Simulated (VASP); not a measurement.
VASP runs on LiTaF₆ (space group R-3) share one base input (PBEsol GGA, plane waves, VASP's PBE PAW potentials (set 64)) and change the settings named in each case.

**KPOINTS**
```
Automatic
0
Gamma
  6 6 6
```

POSCAR:
```
LiTaF6
1
    2.5846700000     1.4922600000     4.5260000000
   -2.5846700000     1.4922600000     4.5260000000
    0.0000000000    -2.9845200000     4.5260000000
Li Ta F
1 1 6
Direct
  0.5000000000   0.5000000000   0.5000000000
  0.0000000000   0.0000000000   0.0000000000
  0.6496700000   0.2453870000   0.8609700000
  0.3503300000   0.7546130000   0.1390300000
  0.8609700000   0.6496700000   0.2453870000
  0.1390300000   0.3503300000   0.7546130000
  0.2453870000   0.8609700000   0.6496700000
  0.7546130000   0.1390300000   0.3503300000
```

INCAR:
```
SYSTEM  =  LiTaF6
PREC  =  Accurate; ENCUT  =  400; LREAL  =  .False.
LASPH  =  .True.
EDIFF  =  1E-6; NELM  =  100; ALGO  =  Normal
LMAXMIX  =  6
ISMEAR  =  0; SIGMA  =  0.01
GGA  =  PS
ISIF  =  2
LWAVE  =  .False.; LCHARG  =  .False.
```

POTCAR, in this order: Li_sv Ta_pv F (PBE.64 set). Program: vasp_std.

```json
[
 {"change": "base run", "E(σ→0) (eV/atom)": "-6.5250", "pressure (GPa)": "-9.92", "largest force (eV/Å)": "0.092", "gap on the mesh (eV)": "6.40"},
 {"change": "GGA removed, POTCAR Li_sv Ta_pv F (LDA.64 set)", "E(σ→0) (eV/atom)": "-6.8506", "pressure (GPa)": "-13.77", "largest force (eV/Å)": "0.257", "gap on the mesh (eV)": "6.33"},
 {"change": "GGA_COMPAT = .FALSE., LNONCOLLINEAR = .TRUE., LSORBIT = .TRUE., MAGMOM = 0.0 0.0 0.0 0.0 0.0 0.0 0.0 0.0 0.0 0.0 0.0 0.0 0.0 0.0 0.0 0.0 0.0 0.0 0.0 0.0 0.0 0.0 0.0 0.0, program vasp_ncl", "E(σ→0) (eV/atom)": "-6.5993", "pressure (GPa)": "-9.78", "largest force (eV/Å)": "0.069", "gap on the mesh (eV)": "6.23"},
 {"change": "KPOINTS 1×1×1 Γ-centred mesh", "E(σ→0) (eV/atom)": "-6.4309", "pressure (GPa)": "-7.77", "largest force (eV/Å)": "0.375", "gap on the mesh (eV)": "-"},
 {"change": "LDAU = .TRUE., LDAUJ = 0 0 0, LDAUL = -1 2 -1, LDAUTYPE = 2, LDAUU = 0 2.0 0", "E(σ→0) (eV/atom)": "-6.3285", "pressure (GPa)": "-8.44", "largest force (eV/Å)": "0.164", "gap on the mesh (eV)": "6.68"}
]
```
 Energies of different potentials or functionals have different zeros.  Unless said otherwise, spin-orbit coupling is left out, though it shifts the bands of the heavy elements here. At 400 eV the pressure can carry a Pulay error.

Left out are runs that ran out of time, are held back, or changed the cell or the kind of run, fixed moments of cells without a moment, rows past the twelfth, gaps on odd meshes, pressures of charged cells and columns that move by less than the noise.

The structure comes from a computed database's LiTaF6 entry; how it stands against other phases isn't given here. The cell was not relaxed at this level, forces remain on its atoms.
